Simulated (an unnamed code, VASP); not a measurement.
# Si57O97 (amorphous SiO1.7): VASP beside the unnamed code, part 2 of 2

One calculation is typed for both programs; each brings its own data sets. How far apart do they land? Of the first pair: The structure shown is the start of the unnamed-code relaxation below; VASP solves that cell, so the two are compared at the walk's first step.

VASP 6.6.1 and the unnamed code.

So far. Step 3 (VASP: single point, PBE, start cell, pair 1): The run ends at a pressure of 10.37 GPa, with forces up to 1.3 eV/Å.

## Step 4: Side by side

Known differences besides the potentials themselves: the cutoff is 420 eV in the unnamed code and 520 eV in VASP (PREC = Accurate, projectors in real space). Total energies have different zeros and are not compared.

Forces on 10 of the 154 atoms, those with the largest forces and the largest differences (eV/Å; atoms numbered as in POSCAR):

| atom | unnamed code x, y, z | VASP x, y, z |
| --- | --- | --- |
| Si17 | 0.510, 0.955, 0.643 | 0.530, 0.975, 0.709 |
| Si25 | 0.481, 0.103, -0.360 | 0.536, 0.068, -0.429 |
| Si31 | -0.083, 0.430, 1.047 | -0.107, 0.465, 1.085 |
| Si42 | -0.099, -0.079, 0.530 | -0.100, -0.098, 0.621 |
| Si44 | -0.013, 0.041, 0.321 | -0.004, 0.018, 0.405 |
| O92 | 0.745, 0.112, -0.972 | 0.771, 0.113, -1.002 |
| O95 | -0.043, 1.022, 0.548 | -0.050, 1.060, 0.564 |
| O108 | -1.171, -0.150, -0.210 | -1.214, -0.182, -0.183 |
| O118 | 0.174, -0.921, -0.544 | 0.176, -0.948, -0.573 |
| O127 | 0.345, -0.602, -0.827 | 0.384, -0.638, -0.860 |

The forces differ by 22 meV/Å r.m.s., which is 5.4 % of the r.m.s. force of 0.414 eV/Å (both taken over all components).

## Step 5: unnamed code: relaxation, PBE

This run makes the geometry at which the two programs are then compared.

The structure compared here is the end of the unnamed-code relaxation.

This is the run of step 2 again, met here at its other cell.

## Step 6: VASP: single point, PBE, relaxed atoms in a fixed cell, pair 2

The same cell, functional, mesh and smearing now go to VASP, with its own data sets.

Contents of INCAR:

```
SYSTEM = Si57O97
PREC = Accurate
ENCUT = 600
EDIFF = 1E-06
NELM = 120
ISMEAR = 0
SIGMA = 0.025
LREAL = Auto
ALGO = Normal
GGA = PE
NBANDS = 512
LORBIT = 11
LWAVE = .FALSE.
LCHARG = .FALSE.
ISIF = 2
LASPH = .TRUE.
GGA_COMPAT = .FALSE.
```

Contents of POSCAR:

```
Si57O97
1.0
   12.8648100000      0.0848900000     -0.0348800000
    0.0848900000     12.9843900000      0.0988600000
   -0.0348800000      0.0988600000     12.7014700000
Si O
57 97
Direct
    0.1822000000      0.2290000000      0.9179000000
    0.8847900000      0.2240800000      0.7488700000
    0.7567800000      0.0170100000      0.1458700000
    0.9371000000      0.5917100000      0.5260200000
    0.5395700000      0.1665000000      0.6270400000
    0.0299200000      0.1762000000      0.0923600000
    0.2103500000      0.5350400000      0.1650300000
    0.3201400000      0.0875100000      0.0786300000
    0.7448000000      0.9064200000      0.3548800000
    0.3324600000      0.4196300000      0.8683500000
    0.7360900000      0.0776000000      0.5215200000
    0.0813300000      0.6134200000      0.3465900000
    0.4780000000      0.3648200000      0.2812900000
    0.5727800000      0.4033100000      0.8292200000
    0.6533600000      0.3292000000      0.1338800000
    0.3664500000      0.9096900000      0.8374200000
    0.4900800000      0.9761200000      0.3115100000
    0.0425200000      0.3515300000      0.8703000000
    0.7415400000      0.0649600000      0.8322400000
    0.9322700000      0.1458100000      0.4197200000
    0.0106100000      0.6384200000      0.1244000000
    0.5883100000      0.5952500000      0.7179700000
    0.9368600000      0.3802400000      0.5691900000
    0.2822200000      0.9100100000      0.0697000000
    0.0907500000      0.1298300000      0.7095300000
    0.5269900000      0.0590700000      0.8732100000
    0.3964400000      0.3958100000      0.6454200000
    0.2245600000      0.5373100000      0.4894900000
    0.8519900000      0.2233800000      0.2154800000
    0.4122300000      0.6657000000      0.5630200000
[... 118 atom lines left out ...]
    0.4106600000      0.8792300000      0.3424000000
    0.3824700000      0.6766800000      0.3043900000
    0.1615000000      0.1468000000      0.8130500000
    0.8609300000      0.8524600000      0.3853200000
    0.0562800000      0.3409100000      0.5466100000
    0.7712000000      0.8045000000      0.5831700000
```

Contents of KPOINTS:

```
Automatic mesh
0
Gamma
1 1 1
0 0 0
```

Potentials, in the order of the species: Si and O (PBE family, release 64).

On the command line:

```console
export OMP_NUM_THREADS=3
mpirun -np 1 vasp_gam
```

Numbers of over 12 decimals in the logs are rounded to 6 here.

Output:

```text
[... set-up lines as in an earlier step ...]
 entering main loop
       N       E                     dE             d eps       ncg     rms          rms(c)
DAV:   1     0.784970297147E+04    0.78497E+04   -0.51182E+05  1040   0.173E+03
DAV:   2    -0.567975337254E+03   -0.84177E+04   -0.81201E+04  1272   0.388E+02
DAV:   3    -0.129211084787E+04   -0.72414E+03   -0.71840E+03  1208   0.119E+02
DAV:   4    -0.130847545041E+04   -0.16365E+02   -0.16280E+02  1208   0.192E+01
[...]
DAV:  23    -0.115569914894E+04   -0.27421E-04   -0.18828E-05  1216   0.105E-02    0.536E-02
DAV:  24    -0.115569912380E+04    0.25136E-04   -0.29955E-05  1216   0.935E-03    0.272E-02
DAV:  25    -0.115569912381E+04   -0.57844E-09   -0.94249E-06  1176   0.551E-03
   1 F= -.11556991E+04 E0= -.11556970E+04  d E =-.420853E-02
```

OUTCAR, selected parts (step 6):

```text
  Total       44.3421441     31.8566378     38.4364468      1.2792283     -2.6660506     -1.8041754
  in kB       33.4885378     24.0591031     29.0283753      0.9661122     -2.0134826     -1.3625682
  external PRESSURE =      28.8586721 kB  Pullay stress =       0.0000000 kB

  FREE ENERGIE OF THE ION-ELECTRON SYSTEM (eV)
  ---------------------------------------------------
  free  energy   TOTEN  =     -1155.6991238051 eV

  energy  without entropy=    -1155.6949152793  energy(sigma->0) =    -1155.69701954

[... 1 part as in an earlier step ...]

[... 2 further parts left out ...]
[key lines of the parts left out:]
E-fermi :   4.7089
```

The run ends at a pressure of 2.89 GPa, with forces up to 0.096 eV/Å.

## Step 7: Differences

What differs besides the data sets and the points named for the pairs above, as far as they apply: the cutoff is 420 eV in the unnamed code and 600 eV in VASP (PREC = Accurate, projectors in real space). Total energies have different zeros and are not compared.

The two programs side by side:

| quantity | unnamed code | VASP | difference |
| --- | --- | --- | --- |
| pressure (GPa) | 3.01 | 2.89 | +0.12 |
| gap on the k mesh (eV) | 0.068 | 0.069 | -0.001 |

Forces on 7 of the 154 atoms, those with the largest forces and the largest differences (eV/Å; atoms numbered as in POSCAR):

| atom | unnamed code x, y, z | VASP x, y, z |
| --- | --- | --- |
| Si16 | -0.001, -0.018, 0.012 | -0.077, -0.019, -0.020 |
| Si25 | 0.007, 0.016, 0.001 | 0.054, -0.016, -0.061 |
| Si28 | 0.019, -0.015, 0.003 | 0.031, -0.073, 0.003 |
| Si37 | -0.010, -0.011, -0.005 | -0.056, -0.027, 0.036 |
| Si40 | 0.008, 0.016, -0.018 | 0.044, 0.053, 0.027 |
| Si42 | 0.011, 0.012, 0.005 | 0.017, -0.009, 0.094 |
| O126 | -0.015, 0.016, -0.012 | -0.073, 0.003, 0.013 |

The forces differ by 20 meV/Å r.m.s., which is 91.5 % of the r.m.s. force of 0.022 eV/Å (both taken over all components). A gap on the mesh is an upper bound, since the band edges may lie between its points. VASP's last cycles still show a density residual of 3e-03, so its state may not be settled.

## Step 8: What came out

```yaml
r_m_s_force_difference_single_point_pbe_start_cell_pair_1: 5.4 % of the r.m.s. force
r_m_s_force_difference_single_point_pbe_relaxed_atoms_in_a_fixed_cell_pair_2: 20 meV/Å
```

What this shows: The r.m.s. force difference is 5.4 % of the r.m.s. force (single point, PBE, start cell, pair 1), beyond the 3 % picked in this series as the mark of a large difference. What causes the difference of the single point, PBE, start cell, pair 1 pair stays open here. What causes the difference of the single point, PBE, relaxed atoms in a fixed cell, pair 2 pair stays open here. How closely two codes agree says nothing of how well the functional describes the real material.

[Lines on the potential files, build, host, timing and source positions are cut from VASP's logs without a mark.]

[Logs are printed without paths, hosts, clocks, repeated set-up lines and the standing remarks that a program may print on its own settings, such as how far it seeks lower states.]

[Hosts, paths, dates, database ids (printed as entryN), source tags and the programs' standing remarks are cut or masked in the printed files.]

[VASP runs that did not converge can be left out without a line of their own.]
